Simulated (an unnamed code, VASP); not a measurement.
# TiRu35: VASP beside the unnamed code, part 2 of 2

Wanted: the spread between two codes on one cell, functional and k mesh.  The structure shown is the end of the VASP relaxation below.

VASP 6.6.1 and the unnamed code.

So far: Starting point; VASP: relaxation, PBEsol.

## 3. The unnamed code: single point, PBEsol

Level of this step: the unnamed code beside VASP: Kohn-Sham DFT, plane waves, PBEsol (unnamed code).

The unnamed code runs on its default PAW (the set named soft_2) files.

The same cell, functional, mesh and smearing now go to the unnamed code, which takes its cutoff from its data sets.

Contents of input.yaml:

```yaml
crystal:
  lattice:
    - [8.05787429, 0.0, 0.0]
    - [-4.02893714, 6.97832383, 0.0]
    - [0.0, 0.0, 8.46638504]
  atoms:
    - { symbol: Ti, position: [5.5e-07, 1.34e-06, 1.44e-06], spin: 0.6 }
    - { symbol: Ru, position: [1.0e-07, 1.3e-07, 0.49999996] }
    - { symbol: Ru, position: [0.99942014, 0.33516055, 0.99999984] }
    - { symbol: Ru, position: [0.99881118, 0.33378105, 0.49999983] }
    - { symbol: Ru, position: [0.99941985, 0.66426049, 0.9999998] }
    - { symbol: Ru, position: [0.99881084, 0.66502941, 0.49999984] }
    - { symbol: Ru, position: [0.33573973, 0.00057979, 0.99999986] }
    - { symbol: Ru, position: [0.33497042, 0.0011891, 0.49999987] }
    - { symbol: Ru, position: [0.33574068, 0.33516061, 0.99999988] }
    - { symbol: Ru, position: [0.33497008, 0.33378139, 0.4999999] }
    - { symbol: Ru, position: [0.33333319, 0.66666656, 2.2e-07] }
    - { symbol: Ru, position: [0.33333315, 0.66666626, 0.49999994] }
    - { symbol: Ru, position: [0.66483979, 0.00057937, 0.99999982] }
    - { symbol: Ru, position: [0.6662188, 0.00118888, 0.49999983] }
    - { symbol: Ru, position: [0.66666672, 0.33333335, 1.3e-07] }
    - { symbol: Ru, position: [0.66666656, 0.33333326, 0.50000001] }
    - { symbol: Ru, position: [0.66484025, 0.66426034, 0.99999982] }
    - { symbol: Ru, position: [0.66621828, 0.66502947, 0.49999983] }
    - { symbol: Ru, position: [0.11138244, 0.22276465, 0.25181628] }
    - { symbol: Ru, position: [0.11138204, 0.22276398, 0.7481831] }
    - { symbol: Ru, position: [0.11117798, 0.55558888, 0.25017117] }
    - { symbol: Ru, position: [0.11117799, 0.55558889, 0.74982945] }
    - { symbol: Ru, position: [0.11138234, 0.88861769, 0.25181623], spin: 0.6 }
    - { symbol: Ru, position: [0.11138204, 0.88861807, 0.74818326], spin: 0.6 }
    - { symbol: Ru, position: [0.44358894, 0.22179439, 0.24990053] }
    - { symbol: Ru, position: [0.44358866, 0.22179424, 0.75009946] }
    - { symbol: Ru, position: [0.44441082, 0.55558871, 0.25017123] }
    - { symbol: Ru, position: [0.4444108, 0.55558872, 0.74982943] }
    - { symbol: Ru, position: [0.44441089, 0.8888219, 0.25017146] }
    - { symbol: Ru, position: [0.4444108, 0.88882182, 0.74982911] }
    - { symbol: Ru, position: [0.77820546, 0.22179456, 0.24990052] }
    - { symbol: Ru, position: [0.77820557, 0.22179447, 0.75009952] }
    - { symbol: Ru, position: [0.77820559, 0.55641088, 0.24990052] }
    - { symbol: Ru, position: [0.7782057, 0.55641114, 0.75009943] }
    - { symbol: Ru, position: [0.77723541, 0.88861761, 0.25181631] }
    - { symbol: Ru, position: [0.77723618, 0.88861801, 0.74818318], spin: 0.6 }
hamiltonian:
  xc: pbesol
  pseudopotentials: { kind: paw }
magnetization:
  spin_polarized: true
kpoints:
  mp_grid: { grid: [5, 5, 4] }
scf:
  occupations: { method: methfessel_paxton, width: 0.2 }
  n_extra_bands: 16
output:
  forces: true
  eigenvalues: true
```

The run is started by

```sh
$ dft run input.yaml --threads 8 --pin off --max-ram 18432MiB --backend cpu --events-out ev --progress --plain --runs-dir out
```

Numbers of over 12 decimals in the logs are rounded to 6 here.

Output:

```text
Warning: the band count 302 (scf.n_extra_bands) hosts the net moment |M| = 2.4000 μB (N_el = 572) but caps the reachable moment at 2·n_bands − N_el = 32.0000 μB, below the 345 bands that the automatic rule leaves for it — a moment growing past the seed, or the majority channel's smearing tail, pins there with fewer empty majority states than that count leaves; raise or omit scf.n_extra_bands unless the cap is intended
scf.n_extra_bands = 16 over 286 filled bands (N_el = 572.0): the run solves 302 bands
Engine: dft, aarch64-unknown-linux-gnu
Pseudopotentials: kind: paw
Pseudopotential: Ti, paw, valence charge 12, recommended cutoff 420 eV (normal), Ti.paw
Pseudopotential: Ru, paw, valence charge 16, recommended cutoff 420 eV (normal), Ru.paw
Functional definition: PBEsol
  exchange = pbesol_x
  correlation = pbesol_c
Crystal: 36 atoms, lattice volume = 476.069 Å³
Basis set: ecut = 420 eV, 9395 PW (Γ), exchange–correlation on 108×108×120 points (8 copies of the dense FFT grid, shifted against one another)
Bands: 302, of which v1, the nominal top of the filled ones, is band 286 counted from 1 (285 counted from 0)
Symmetry: 1 space group operations
Space group: P1 (ITA 1), of the structure as read, at distance tolerance 7.8e-5 Å
Magnetic group: BNS 1.1 (UNI 1), of the structure as read, at distance tolerance 7.8e-5 Å
k-points: 51 of 100 (time reversal used)
Non-local potential: Ti, projectors of the file, l = 0: 3, l = 1: 2, l = 2: 3, l = 3: 1
Non-local potential: Ru, projectors of the file, l = 0: 3, l = 1: 2, l = 2: 2, l = 3: 1
PAW form: soft (Blöchl's): semilocal exchange-correlation on the pseudo side does not see the compensation charge
PAW frozen core: Ti, regenerated for the run's functional, and the local potential with it (the file was generated under x = pbe(κ = 0.804, μ = 0.219515), c = pbe(β = 0.066725))
PAW frozen core: Ru, regenerated for the run's functional, and the local potential with it (the file was generated under x = pbe(κ = 0.804, μ = 0.219515), c = pbe(β = 0.066725))
PAW one-centre angular grid: Ti, 590 points (default); XC on 64 Gauss nodes
PAW one-centre angular grid: Ru, 590 points (default); XC on 64 Gauss nodes
Initial density: superposition of atomic densities (chi_scale 0.1, normalization cell, long waves kept (reshape's long-wave potential 0.08 eV rms))
Starting moments: Σ|m| = 2.4 μB on 4 of 36 sites
Initial wavefunctions: pseudopotential atomic-orbital guess
Functional: x = pbesol(κ = 0.804, μ = 0.123457), c = pbesol(β = 0.046)
SCF iter   1: F=—  HF=-206085.148548 eV  |F-HF|=—  |Δ(HF+E_count)|=         —  Δρ=7.44e-2 (↑7.37e-2 ↓7.44e-2)  dr2=1.68e2  dr2_m=3.87e-1  M=0.190 μB ∫|m|=0.628 μB  β_m=0.30  ethr=3.10e-3  ⟨swp⟩=5.0  Hψ=100982  notcnv=0
Mixer restart at iter 1: flushing history
preconditioner: auto → Kerker (q_TF=auto, 2.813 Å⁻¹)  [metal: Δε(μ)=0.001 eV  Ē_g=4.581 eV  σ=0.200 eV  W_gap=0.00  n_scr=198 (ndim 8)  ℏωp=28.7 eV  f_vac=0.000  D(μ)=24.33/eV (n_scr^D=212)]
spin=Collinear: Kerker preconditioning applied to the charge; magnetization (m = ρ↑ − ρ↓) channel mixes plain (no charge-response kernel on spin).
SCF iter   2: F=—  HF=-206065.748130 eV  |F-HF|=—  |Δ(HF+E_count)|=    1.94e1  Δρ=4.89e-2 (↑4.81e-2 ↓4.89e-2)  dr2=7.08e1  dr2_m=2.19e-1  M=0.124 μB ∫|m|=0.577 μB  β_m=0.56  ethr=3.10e-3  ⟨swp⟩=2.0  Hψ=55559  notcnv=0  defer=31
SCF iter   3: F=—  HF=-206049.099914 eV  |F-HF|=—  |Δ(HF+E_count)|=    1.66e1  Δρ=2.45e-2 (↑2.45e-2 ↓2.43e-2)  dr2=2.31e1  dr2_m=1.48e-2  M=0.022 μB ∫|m|=0.267 μB  β_m=0.47  ethr=3.10e-3  ⟨swp⟩=3.0  Hψ=102565  notcnv=0  defer=12
SCF iter   4: F=—  HF=-206051.359420 eV  |F-HF|=—  |Δ(HF+E_count)|=    2.26e0  Δρ=1.12e-2 (↑1.12e-2 ↓1.12e-2)  dr2=1.85e0  dr2_m=8.80e-3  M=0.011 μB ∫|m|=0.226 μB  β_m=0.73  ethr=3.10e-3  ⟨swp⟩=2.8  Hψ=54702  notcnv=0
SCF iter   5: F=—  HF=-206051.468088 eV  |F-HF|=—  |Δ(HF+E_count)|=   1.09e-1  Δρ=1.11e-2 (↑1.08e-2 ↓1.11e-2)  dr2=3.81e0  dr2_m=1.12e-3  M=-0.009 μB ∫|m|=0.097 μB  β_m=0.57  ethr=3.23e-4  ⟨swp⟩=2.8  Hψ=64891  notcnv=0
SCF iter   6: F=—  HF=-206052.570603 eV  |F-HF|=—  |Δ(HF+E_count)|=    1.10e0  Δρ=3.76e-3 (↑3.63e-3 ↓3.76e-3)  dr2=6.59e-1  dr2_m=4.31e-4  M=-0.010 μB ∫|m|=0.069 μB  β_m=0.78  ethr=3.23e-4  ⟨swp⟩=2.5  Hψ=60866  notcnv=0
SCF iter   7: F=—  HF=-206052.722957 eV  |F-HF|=—  |Δ(HF+E_count)|=   1.52e-1  Δρ=2.22e-3 (↑2.20e-3 ↓2.22e-3)  dr2=2.36e-1  dr2_m=1.06e-4  M=-0.008 μB ∫|m|=0.040 μB  β_m=0.71  ethr=1.15e-4  ⟨swp⟩=2.0  Hψ=53382  notcnv=0
SCF iter   8: F=—  HF=-206052.718957 eV  |F-HF|=—  |Δ(HF+E_count)|=   4.00e-3  Δρ=6.98e-4 (↑6.93e-4 ↓6.98e-4)  dr2=1.76e-2  dr2_m=1.02e-5  M=-0.006 μB ∫|m|=0.015 μB  β_m=0.70  ethr=4.13e-5  ⟨swp⟩=2.0  Hψ=39651  notcnv=0
SCF iter   9: F=—  HF=-206052.720202 eV  |F-HF|=—  |Δ(HF+E_count)|=   1.25e-3  Δρ=2.93e-4 (↑2.80e-4 ↓2.93e-4)  dr2=2.99e-3  dr2_m=3.38e-6  M=-0.003 μB ∫|m|=0.009 μB  β_m=0.67  ethr=3.07e-6  ⟨swp⟩=2.0  Hψ=40313  notcnv=0
[...]
SCF iter  11: F=—  HF=-206052.720015 eV  |F-HF|=—  |Δ(HF+E_count)|=   6.53e-5  Δρ=4.79e-5 (↑4.79e-5 ↓4.77e-5)  dr2=6.54e-5  dr2_m=3.72e-7  M=-0.001 μB ∫|m|=0.003 μB  β_m=0.65  ethr=1.71e-7  ⟨swp⟩=2.0  Hψ=42365  notcnv=0
[...]
SCF iter  16: F=—  HF=-206052.436602 eV  |F-HF|=—  |Δ(HF+E_count)|=   3.48e-6  S|Δr|=    0.00e0  Δρ=1.32e-5 (↑1.31e-5 ↓1.32e-5)  dr2=2.88e-6  dr2_m=1.36e-9  M=-0.000 μB ∫|m|=0.000 μB  β_m=0.72  ethr=9.58e-9  ⟨swp⟩=2.0  Hψ=38777  notcnv=0
SCF iter  17: F=—  HF=-206052.436601 eV  |F-HF|=—  |Δ(HF+E_count)|=   5.03e-7  S|Δr|=    0.00e0  Δρ=5.29e-6 (↑5.29e-6 ↓5.23e-6)  dr2=1.01e-6  dr2_m=1.18e-10  M=-0.000 μB ∫|m|=0.000 μB  β_m=0.59  ethr=5.04e-10  ⟨swp⟩=2.0  Hψ=49984  notcnv=0
SCF iter  18: F=—  HF=-206052.436601 eV  |F-HF|=—  |Δ(HF+E_count)|=   9.01e-8  S|Δr|=    0.00e0  Δρ=2.06e-6 (↑2.04e-6 ↓2.06e-6)  dr2=1.05e-7  dr2_m=5.30e-11  M=-0.000 μB ∫|m|=0.000 μB  β_m=0.66  ethr=1.76e-10  ⟨swp⟩=2.0  Hψ=43369  notcnv=0
SCF iter  19: F=-206052.436601 eV  HF=-206052.436601 eV  |F-HF|=6.11e-9  |Δ(HF+E_count)|=   5.27e-9  S|Δr|=    0.00e0  Δρ=6.31e-7 (↑6.22e-7 ↓6.31e-7)  dr2=8.55e-9  dr2_m=1.08e-11  M=-0.000 μB ∫|m|=0.000 μB  ethr=1.75e-11  ⟨swp⟩=5.5  Hψ=103620  notcnv=0
SCF 1 converged in 19 iterations: F = -206052.436601 eV  dr2 = 8.55e-9
  greatest PAW one-centre occupation: 0.999 electrons in one spin orbital (limit 2), on the Ti atom at site 0 (counted from 0), in its partial waves of l = 0
WARN: the starting moments were not kept: the SCF closed with an absolute magnetisation of 1.7e-5 μB, where they sum to 2.4 μB in size (4 sites). That is at most 0.1 of that sum. Measured as dr2_m measures the in/out step, that magnetisation stands 7.6e-12 eV from none, at or under the dr2_threshold of 1.0e-7 eV: it is no larger than a step whose dr2_m would equal this threshold. The system may hold no moment; this S [...]
this state was not tested for a lower state beside it, because cold or Methfessel-Paxton smearing, or corrected tetrahedra, fill the levels in a way that the test cannot read (fill_not_monotonic; see scf.lower_state_search)
SCF converged after 19 iterations
Magnetization: -0.0000 μB (286.0000 up, 286.0000 down)
Absolute magnetization: 0.0000 μB (∫|ρ↑−ρ↓|, with the PAW one-centre terms)
Spin contamination: 0.0000 ħ² per cell (⟨S²⟩ above its minimum at these occupations)
Per-site moments (μB) at R_I (Å): [(7.717348704376194e-7, 1.088388), (-7.277911216939482e-7, 1.078167), (9.275919180044294e-8, 1.079802), (2.1125489817061122e-7, 1.079583), (-5.273132564869252e-7, 1.079804), (-2.2738336741454004e-7, 1.079585), (-7.199938630555002e-7, 1.079804), (-5.091293255735173e-7, 1.079584), (2.748823539658629e-7, 1.079802), (4.290509993379931e-7, 1.079583), (1.5236783479250022e-6, 1.082720), (1. [...]
Free energy (F): -206052.436601 eV
Harris-Foulkes:  -206052.436601 eV  (|F-HF|=6.11e-9)
Internal energy: -206052.449638 eV  (E = F + TS)
E sigma→0 (E₀):  -206052.439860 eV
Entropy (-TS):   0.013037 eV (0.362 meV/atom)
Fermi energy:    23.942129 eV
Step filling:    the computed levels leave a gap of 0.0000 eV = 0.0 smearing widths at the electron count; against every level under it full and every level over it empty, smearing changes F+E_penalty+E_count by +11.151 meV and its σ→0 estimate by +7.892 meV
--- Per-component energies (eV) ---
  E_band       = -1663.865116
  E_kinetic    = 18311.351769
  E_local      = -43965.453517  (includes V_loc(G=0)·N_el)
  E_nonlocal   = 12074.822768
  E_hartree    = 14186.728594
  E_xc         = -6748.776709
  E_vxc        = -8502.647949  (∫ρ·V_xc dr)
  E_paw        = -120003.387297  (= ΣΔE_a)
  E_vpaw       = -7955.389538  (= ΣTr[D̂ρ^β])
  E_aug_tail   = -0.007541  (compensation charges beyond the density's cutoff)
  E_ewald      = -79916.732448
  E_core_change = 9.004744  (= ΣΔE_core)
  E_smearing   = 0.013037  (= −TS)
  E_closure    = -0.000000  (closes the sum)
  Σ components = -206052.436601   (vs F -206052.436601, Δ=0.00e0)
--- Forces (eV/Å), atoms counted from 1 ---
  atom   1  Ti     0.00000613    -0.00006210    -0.00009744
  atom   2  Ru     0.00000617    -0.00003908    -0.00002583
  atom   3  Ru    -0.00122821    -0.02201857     0.00001216
  atom   4  Ru    -0.02163943    -0.00465949     0.00002701
  atom   5  Ru    -0.01960475     0.00989269     0.00001689
  atom   6  Ru    -0.01484137    -0.01632415     0.00002586
  atom   7  Ru    -0.01838715     0.01207806     0.00001038
  atom   8  Ru     0.00672387     0.02100623     0.00002232
  atom   9  Ru     0.00119933    -0.02202096     0.00000730
  atom  10  Ru     0.02163168    -0.00470551     0.00001961
  atom  11  Ru     0.00000536     0.00001375    -0.00001837
  atom  12  Ru    -0.00001275     0.00003537     0.00003470
  atom  13  Ru     0.01839227     0.01212781     0.00001239
  atom  14  Ru    -0.00675648     0.02103929     0.00002990
  atom  15  Ru    -0.00000409    -0.00001643    -0.00001874
  atom  16  Ru     0.00001116     0.00000129     0.00001820
  atom  17  Ru     0.01964397     0.00989664     0.00001327
  atom  18  Ru     0.01489424    -0.01633725     0.00002876
  atom  19  Ru    -0.00001465    -0.03369038     0.02639343
  atom  20  Ru    -0.00000819    -0.03361825    -0.02632922
  atom  21  Ru    -0.00004800    -0.00000454    -0.00914742
  atom  22  Ru    -0.00004009    -0.00000183     0.00906781
  atom  23  Ru    -0.02918701     0.01684473     0.02642825
  atom  24  Ru    -0.02912965     0.01680691    -0.02637682
[...]
atom  29  Ru     0.00001244     0.00003394    -0.00918342
  atom  30  Ru     0.00002063     0.00003296     0.00910951
  atom  31  Ru     0.00982508    -0.00568880    -0.00759138
  atom  32  Ru     0.00979572    -0.00567448     0.00757027
  atom  33  Ru    -0.00002588     0.01133790    -0.00758390
  atom  34  Ru    -0.00002543     0.01130045     0.00757206
  atom  35  Ru     0.02917273     0.01685091     0.02641070
  atom  36  Ru     0.02910123     0.01680912    -0.02635951
  max |Σ_I F_I| component: 3.72e-6 eV/Å
--- Band table (eV; the first three rows and the last of 102) ---
  k-point 0 ↑: bands = [... 282 lower, 24.1740, 24.1952, 24.1953, 24.2778, 24.2778, 24.5613, 24.5613, 24.5881, ... 12 higher]
  k-point 1 ↑: bands = [... 282 lower, 24.0802, 24.1707, 24.2231, 24.2435, 24.2436, 24.2999, 24.2999, 24.4438, ... 12 higher]
  k-point 2 ↑: bands = [... 282 lower, 24.0700, 24.0700, 24.1066, 24.1066, 24.1169, 24.1169, 24.2081, 24.2081, ... 12 higher]
  k-point 50 ↓: bands = [... 282 lower, 23.7047, 23.7253, 23.7701, 23.7864, 23.8874, 23.9319, 24.0186, 24.1371, ... 12 higher]
```

The job ended after 26 min (8 threads of Arm Neoverse N1, shared host; peak memory 13 GiB; 3.4 h of CPU time).

The column dr2 measures how far the density is from self-consistency, as an energy; F and HF (Harris–Foulkes) agree once it is small.

## 4. Side by side

Known differences besides the PAW data sets themselves: the data sets hold 572 valence electrons in the unnamed code (default PAW (the set named soft_2) files) and 284 in VASP; the cutoff is 420 eV in the unnamed code and 300 eV in VASP (PREC = Normal, projectors in real space); the unnamed code makes its cores anew for this functional, VASP keeps those of its PBE data sets. Total energies have different zeros and are not compared.

At this near-relaxed geometry the largest component of a force difference is 33 meV/Å.

## 5. Further runs

The difference is large enough to ask for its cause, so further runs change the set-up of one program at a time, as the table lists.

| run | r.m.s. force difference (meV/Å) |
| --- | --- |
| as above | 14 |
| cores kept as stored, as VASP does, whose cores stay as stored | 14 |

The further unnamed-code run took 27 min on 8 threads of Arm Neoverse N1, shared host.

## 6. Results

```json
{"r.m.s. force difference (single point, PBEsol)": "14 meV/Å"}
```

The r.m.s. force difference is 14 meV/Å (single point, PBEsol), beyond the 12 meV/Å picked in this series as the mark of a large difference. For single point, PBEsol: no further run halves the r.m.s. force difference; only the unnamed code's side was varied. 2 further runs on this material are not shown. How closely two codes agree says nothing of how well the functional describes the real material.

[Lines on the potential files, build, host, timing and source positions are cut from VASP's logs without a mark.]

[Logs are printed without paths, hosts, clocks, repeated set-up lines and the standing remarks that a program may print on its own settings, such as how far it seeks lower states.]

[Hosts, paths, dates, database ids (printed as entryN), source tags and the programs' standing remarks are cut or masked in the printed files.]
